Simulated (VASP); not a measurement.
# YSi2Ni2 (I4/mmm) in VASP: single point with r2SCAN

Aim: the single point of YSi2Ni2 with r2SCAN.

Program: VASP 6.6.1. These are calculated values, not measurements. Logs are shortened: lines on timing, memory, paths and dates and some standing lists are left out, and cuts for length are marked.

### Step 1. The cell of the first run

The structure is tetragonal, space group I4/mmm (No. 139). The conventional cell has a = 3.960 Å, b = 3.960 Å, c = 9.420 Å, α = 90.00°, β = 90.00°, γ = 90.00°. Si (site symmetry 4mm) has 4 Ni at 2.28 Å and 1 Si at 2.43 Å and 4 Y at 3.05 Å within 3.1 Å. Ni (site symmetry -4m2) has 4 Si at 2.28 Å and 4 Ni at 2.80 Å and 4 Y at 3.08 Å within 3.1 Å. Within 4.0 Å of Y (site symmetry 4/mmm) lie 10 Si at 3.05 to 3.49 Å and 8 Ni at 3.08 Å and 4 Y at 3.96 Å.

### Step 2. Single point, r2SCAN

Input file POSCAR:

```
YSi2Ni2
1.0
    0.0000000000      3.9603370000      0.0000000000
    3.9603370000      0.0000000000      0.0000000000
    1.9801690000      1.9801690000     -4.7099340000
Si Ni Y
2 2 1
Direct
    0.3708000000      0.3708000000      0.2584000000
    0.6292000000      0.6292000000      0.7416000000
    0.2500000000      0.7500000000      0.5000000000
    0.7500000000      0.2500000000      0.5000000000
    0.0000000000      0.0000000000      0.0000000000
```

Input file INCAR.step1:

```
PREC = Accurate ; ENCUT = 520
ISMEAR = -1 ; SIGMA = 0.0511
LREAL = F ; LASPH = T
NELM = 100 ; NBANDS = 28
GGA = PE ; ALGO = Normal
EDIFF = 1E-4 ; LWAVE = T
LCHARG = F
```

Input file INCAR.step2:

```
PREC = Accurate ; ENCUT = 520
EDIFF = 1E-7 ; ISMEAR = -1
SIGMA = 0.0511 ; LREAL = F
LASPH = T ; NELM = 100
ALGO = Normal ; ISIF = 2
LWAVE = F ; LCHARG = T
METAGGA = R2SCAN ; LMIXTAU = T
LELF = T ; LVHAR = T
NBANDS = 28 ; ISTART = 1
```

Input file KPOINTS:

```
Automatic mesh
0
Gamma
  9 9 9
```

Potentials or basis: VASP PAW PBE potentials, release 64 (Si, Ni, Y_sv).

Launch:

```sh
$ cat potpaw_PBE.64/Si/POTCAR potpaw_PBE.64/Ni/POTCAR potpaw_PBE.64/Y_sv/POTCAR > POTCAR
$ cp INCAR.step1 INCAR
$ mpirun -np 1 vasp_std > vasp.out
$ cp INCAR.step2 INCAR
$ mpirun -np 1 vasp_std > vasp.out
```

OUTCAR:

```text
PREC = Accurate
   ENCUT = 520
   EDIFF = 1E-7
   ISMEAR = -1
   LREAL = F
   LASPH = T
   NELM = 100
   ISIF = 2
   METAGGA = R2SCAN
   ISTART = 1

 ion  position               nearest neighbor table
   1  0.371  0.371  0.258-   3 2.28   4 2.28   3 2.28   4 2.28   2 2.43   5 3.05   5 3.05   5 3.05
                             5 3.05   5 3.49
   2  0.629  0.629  0.742-   3 2.28   4 2.28   3 2.28   4 2.28   1 2.43   5 3.05   5 3.05   5 3.05
                             5 3.05   5 3.49
   3  0.250  0.750  0.500-   1 2.28   2 2.28   2 2.28   1 2.28   4 2.80   4 2.80   4 2.80   4 2.80
                             5 3.08   5 3.08   5 3.08   5 3.08
   4  0.750  0.250  0.500-   1 2.28   2 2.28   2 2.28   1 2.28   3 2.80   3 2.80   3 2.80   3 2.80
                             5 3.08   5 3.08   5 3.08   5 3.08
   5  0.000  0.000  0.000-   2 3.05   1 3.05   2 3.05   1 3.05   1 3.05   2 3.05   2 3.05   1 3.05
                             4 3.08   3 3.08   3 3.08   4 3.08   4 3.08   3 3.08   4 3.08   3 3.08

  LATTYP: Found a body centered tetragonal cell.
 ALAT       =     3.9603370000
 C/A-ratio  =     2.3785521283

  Lattice vectors:

 A1 = (  -1.9801690000,   1.9801680000,   4.7099340000)
 A2 = (   1.9801680000,  -1.9801690000,   4.7099340000)
 A3 = (   1.9801690000,   1.9801690000,  -4.7099340000)

Analysis of symmetry for initial positions (statically):
=====================================================================
 Subroutine PRICEL returns:
 Original cell was already a primitive cell.

 Routine SETGRP: Setting up the symmetry group for a
 body centered tetragonal supercell.

 Subroutine GETGRP returns: Found 16 space group operations
 (whereof 16 operations were pure point group operations)
 out of a pool of 16 trial point group operations.

The static configuration has the point symmetry D_4h.

Analysis of symmetry for dynamics (positions and initial velocities):
=====================================================================
 Subroutine PRICEL returns:
 Original cell was already a primitive cell.

 Routine SETGRP: Setting up the symmetry group for a
 body centered tetragonal supercell.

 Subroutine GETGRP returns: Found 16 space group operations
 (whereof 16 operations were pure point group operations)
 out of a pool of 16 trial point group operations.

The dynamic configuration has the point symmetry D_4h.

 Subroutine INISYM returns: Found 16 space group operations
 (whereof 16 operations are pure point group operations),
 and found     1 'primitive' translations

----------------------------------------------------------------------------------------

                                     Primitive cell

  volume of cell :      73.8719

  direct lattice vectors                    reciprocal lattice vectors
     0.000000000  3.960337000  0.000000000     0.000000000  0.252503764  0.106158627
     3.960337000  0.000000000  0.000000000     0.252503764  0.000000000  0.106158627
     1.980169000  1.980169000 -4.709934000     0.000000000  0.000000000 -0.212317200

  length of vectors
     3.960337000  3.960337000  5.479563561     0.273912039  0.273912039  0.212317200

  position of ions in fractional coordinates (direct lattice)
     0.370800000  0.370800000  0.258400000
     0.629200000  0.629200000  0.741600000
     0.250000000  0.750000000  0.500000000
     0.750000000  0.250000000  0.500000000
     0.000000000  0.000000000  0.000000000

  ion indices of the primitive-cell ions
   primitive index   ion index
                 1           1
                 2           2
                 3           3
                 4           4
                 5           5

----------------------------------------------------------------------------------------

 KPOINTS: Automatic mesh

Automatic generation of k-mesh.
 Grid dimensions read from file:
 generate k-points for:    9    9    9

 Generating k-lattice:

  Cartesian coordinates                     Fractional coordinates (reciprocal lattice)
     0.000000000  0.028055974  0.011795403     0.111111111  0.000000000  0.000000000
     0.028055974  0.000000000  0.011795403     0.000000000  0.111111111  0.000000000
     0.000000000  0.000000000 -0.023590800     0.000000000  0.000000000  0.111111111

  Length of vectors
     0.030434671  0.030434671  0.023590800

  Shift w.r.t. Gamma in fractional coordinates (k-lattice)
     0.000000000  0.000000000  0.000000000

 Subroutine IBZKPT returns following result:
 ===========================================

 Found     75 irreducible k-points:

 Following reciprocal coordinates:
            Coordinates               Weight
  0.000000  0.000000  0.000000      1.000000
  0.111111  0.000000  0.000000      8.000000
  0.222222  0.000000 -0.000000      8.000000
  0.333333  0.000000  0.000000      8.000000
  0.444444  0.000000 -0.000000      8.000000
  0.111111  0.111111  0.000000      8.000000
[... 16 lines left out ...]
 -0.333333  0.333333  0.000000      4.000000
  0.444444  0.444444 -0.000000      8.000000
 [... further k-points ...]
   k-points           NKPTS =     75   k-points in BZ     NKDIM =     75   number of bands    NBANDS=     28
   number of dos      NEDOS =    301   number of ions     NIONS =      5
   total plane-waves  NPLWV =  37800
   dimension x,y,z NGX =    30 NGY =   30 NGZ =   42
   dimension x,y,z NGXF=    60 NGYF=   60 NGZF=   84
   ions per type =               2   2   1
   NGX,Y,Z   is equivalent  to a cutoff of  12.59, 12.59, 12.74 a.u.
   NGXF,Y,Z  is equivalent  to a cutoff of  25.19, 25.19, 25.48 a.u.
 SYSTEM =  unknown system
   PREC   = accura    normal or accurate (medium, high low for compatibility)
   ISTART =      1    job   : 0-new  1-cont  2-samecut
   ICHARG =      0    charge: 1-file 2-atom 10-const
   ISPIN  =      1    spin polarized calculation?
   LNONCOLLINEAR =      F non collinear calculations
   LSORBIT =      F    spin-orbit coupling
   LASPH  =      T    aspherical Exc in radial PAW
   ENCUT  =  520.0 eV  38.22 Ry    6.18 a.u.   7.36  7.36 10.19*2*pi/ulx,y,z
   NELM   =    100;   NELMIN=  2; NELMDL=  0     # of ELM steps
   EDIFF  = 0.1E-06   stopping-criterion for ELM
   LREAL  =      F    real-space projection
   EDIFFG = 0.1E-05   stopping-criterion for IOM
   NSW    =      0    number of steps for IOM
   IBRION =     -1    ionic relax: 0-MD 1-quasi-New 2-CG
   NFREE  =      0    steps in history (QN), initial steepest desc. (CG)
   ISIF   =      2    stress and relaxation
   ISYM   =      2    0-nonsym 1-usesym 2-fastsym
   POTIM  = 0.5000    time-step for ionic-motion
   TEBEG  =    0.0;   TEEND  =   0.0 temperature during run
   PSTRESS=    0.0 pullay stress
   NELECT =      39.0000    total number of electrons
   NUPDOWN=      -1.0000    fix difference up-down
   EMIN   =  10.00;   EMAX   =-10.00  energy-range for DOS
   EFERMI =   0.00;   METHOD = LEGACY
   ISMEAR =    -1;   SIGMA  =   0.05  broadening in eV -4-tet -1-fermi 0-gaus
   EFERMI_NEDOS =   21; number of points for ismear=-14 and -15
   IALGO  =     38    algorithm
   IMIX   =      4    mixing-type and parameters
     AMIX     =   0.40;   BMIX     =  1.00
     AMIX_MAG =   1.60;   BMIX_MAG =  1.00
  volume/ion in A,a.u.               =      14.77        99.70
  Fermi-wavevector in a.u.,A,eV,Ry     =   1.323132  2.500358 23.819441  1.750680
  Thomas-Fermi vector in A             =   2.452763
   LORBIT       =      0    0 simple, 1 ext, 2 COOP (PROOUT), +10 PAW based schemes
   METAGGA = R2SCAN    functional components
   LHFCALC =     F    Hartree Fock is set to
   AEXX    =    0.0000 exact exchange contribution
   IVDW    =     0    specifies the selected vdW correction
   LEPSILON=     F    determine dielectric tensor
   LRPA    =     F    only Hartree local field effects (RPA)
 non-spin polarized calculation
  energy-cutoff  :      520.00
  volume of cell :       73.87
 maximum number of plane-waves:      2018
 NGX is ok and might be reduce to    30
   NGX = 15   NGY = 15   NGZ = 21

 number of electron      39.0000008 magnetization

 Free energy of the ion-electron system (eV)
  ---------------------------------------------------
  ext. energy  EPLUGINS =         0.00000000
  ---------------------------------------------------
  free energy    TOTEN  =       -66.14946563 eV

  energy without entropy =      -66.12636692  energy(sigma->0) =      -66.13791627

 E-fermi :   7.9396     XC(G=0): -12.4194

 val. band max:        7.9360540413   @ k =  -0.4444   0.2222   0.0000
 cond. band min:       7.9640955534   @ k =  -0.3333   0.2222  -0.0000
 fundamental gap:      0.0280415122
 Fermi energy:         7.9396041181

 k-point     1 :       0.0000    0.0000    0.0000
  band No.  band energies     occupation
      1     -35.6984      2.00000
      2     -15.1023      2.00000
      3     -15.0380      2.00000
      4     -15.0380      2.00000
      5      -3.7298      2.00000
      6       1.0628      2.00000
[... 20 lines left out ...]
     27      13.9313      0.00000
     28      14.0121      0.00000

 k-point     2 :       0.1111    0.0000    0.0000
  band No.  band energies     occupation
      1     -35.6975      2.00000
      2     -15.1012      2.00000
      3     -15.0579      2.00000
      4     -15.0359      2.00000
      5      -3.5840      2.00000
      6       0.8737      2.00000
[... 20 lines left out ...]
     27      13.8478      0.00000
     28      14.1307      0.00000

 k-point     3 :       0.2222    0.0000   -0.0000
  band No.  band energies     occupation
      1     -35.6952      2.00000
      2     -15.1086      2.00000
      3     -15.0974      2.00000
      4     -15.0305      2.00000
      5      -3.1682      2.00000
      6       0.5011      2.00000
[... 20 lines left out ...]
     27      13.5145      0.00000
     28      14.5155      0.00000

 k-point     4 :       0.3333    0.0000    0.0000
  band No.  band energies     occupation
      1     -35.6926      2.00000
      2     -15.1638      2.00000
      3     -15.0944      2.00000
      4     -15.0244      2.00000
      5      -2.5527      2.00000
      6       0.0292      2.00000
[... 20 lines left out ...]
     27      13.9957      0.00000
     28      14.6770      0.00000

 k-point     5 :       0.4444    0.0000   -0.0000
  band No.  band energies     occupation
      1     -35.6909      2.00000
      2     -15.1996      2.00000
      3     -15.0920      2.00000
      4     -15.0204      2.00000
      5      -1.9223      2.00000
      6      -0.4872      2.00000
[... 20 lines left out ...]
     27      14.2572      0.00000
     28      14.5160      0.00000

 k-point     6 :       0.1111    0.1111    0.0000
  band No.  band energies     occupation
      1     -35.6966      2.00000
      2     -15.1014      2.00000
      3     -15.0581      2.00000
      4     -15.0529      2.00000
      5      -3.4005      2.00000
      6       0.5654      2.00000
[... 463 lines left out ...]
      5      -1.5788      2.00000
      6       0.0950      2.00000
[... 20 lines left out ...]
     27      14.1874      0.00000
     28      14.9598      0.00000

 k-point    22 :      -0.4444    0.3333    0.0000
  band No.  band energies     occupation
      1     -35.6856      2.00000
      2     -15.1722      2.00000
      3     -15.1311      2.00000
      4     -15.0770      2.00000
      5      -1.7636      2.00000
      6       0.5750      2.00000
[... 20 lines left out ...]
     27      14.1269      0.00000
     28      14.1944      0.00000

 k-point    23 :      -0.3333    0.3333    0.0000
  band No.  band energies     occupation
      1     -35.6872      2.00000
      2     -15.1455      2.00000
      3     -15.1322      2.00000
      4     -15.0794      2.00000
      5      -2.0854      2.00000
      6       0.8345      2.00000
[... 20 lines left out ...]
     27      13.6037      0.00000
     28      13.9325      0.00000

 k-point    24 :       0.4444    0.4444   -0.0000
  band No.  band energies     occupation
      1     -35.6840      2.00000
      2     -15.1659      2.00000
      3     -15.1611      2.00000
      4     -15.0740      2.00000
      5      -1.5660      2.00000
      6       0.5744      2.00000
[... 20 lines left out ...]
     27      13.6783      0.00000
     28      14.1348      0.00000

 [... further k-points ...]

------------------------ aborting loop because EDIFF is reached ----------------------------------------

  FORCE on cell =-STRESS in cart. coord.  units (eV):
  Direction    XX          YY          ZZ          XY          YZ          ZX
  --------------------------------------------------------------------------------------
  -------------------------------------------------------------------------------------
  Total        0.0728825      0.0728825      0.3415243      0.0000000     -0.0000000     -0.0000000
  in kB        1.5807201      1.5807201      7.4071835      0.0000000     -0.0000008     -0.0000008
  external PRESSURE =       3.5228745 kB  Pullay stress =       0.0000000 kB

 VOLUME and BASIS-vectors are now :
 -----------------------------------------------------------------------------
  energy-cutoff  :      520.00
  volume of cell :       73.87
      direct lattice vectors                 reciprocal lattice vectors
     0.000000000  3.960337000  0.000000000     0.000000000  0.252503764  0.106158627
     3.960337000  0.000000000  0.000000000     0.252503764  0.000000000  0.106158627
     1.980169000  1.980169000 -4.709934000     0.000000000  0.000000000 -0.212317200

 POSITION                                       TOTAL-FORCE (eV/Angst)
 -----------------------------------------------------------------------------------
      1.98017      1.98017     -1.21705        -0.000000     -0.000000      0.103925
      3.96034      3.96034     -3.49289         0.000000      0.000000     -0.103925
      3.96034      1.98017     -2.35497        -0.000000      0.000000     -0.000000
      1.98017      3.96034     -2.35497         0.000000     -0.000000     -0.000000
      0.00000      0.00000      0.00000         0.000000      0.000000     -0.000000
 -----------------------------------------------------------------------------------
    total drift:                                0.000000     -0.000000     -0.000000

  FREE ENERGIE OF THE ION-ELECTRON SYSTEM (eV)
  ---------------------------------------------------
  free  energy   TOTEN  =       -66.1494656298 eV

  energy  without entropy=      -66.1263669151  energy(sigma->0) =      -66.13791627
```

Run time: 10 min. Hardware: 1 thread of AMD EPYC 7R13 (Zen 3), shared host; peak memory 0.3 GiB.

What came out:

- Free energy: -66.1495 eV
- Pressure: 0.4 GPa
- Largest force: 0.104 eV/Å
- Band gap on the k mesh: zero (an odd number of electrons rules out a gap without spin polarisation)

Forces on the atoms (eV/Å):
```
Si   0.000  0.000  0.104
Si   0.000  0.000 -0.104
Ni   0.000  0.000  0.000
Ni   0.000  0.000  0.000
Y    0.000  0.000  0.000
```

Caveat: the PAW data sets were made with another functional, which shifts forces and pressure a little. Spin polarisation is off, so any magnetic state and its effect on volume and gap are missing.

The gap in the log of VASP goes by the Fermi energy; the results here count the filled bands.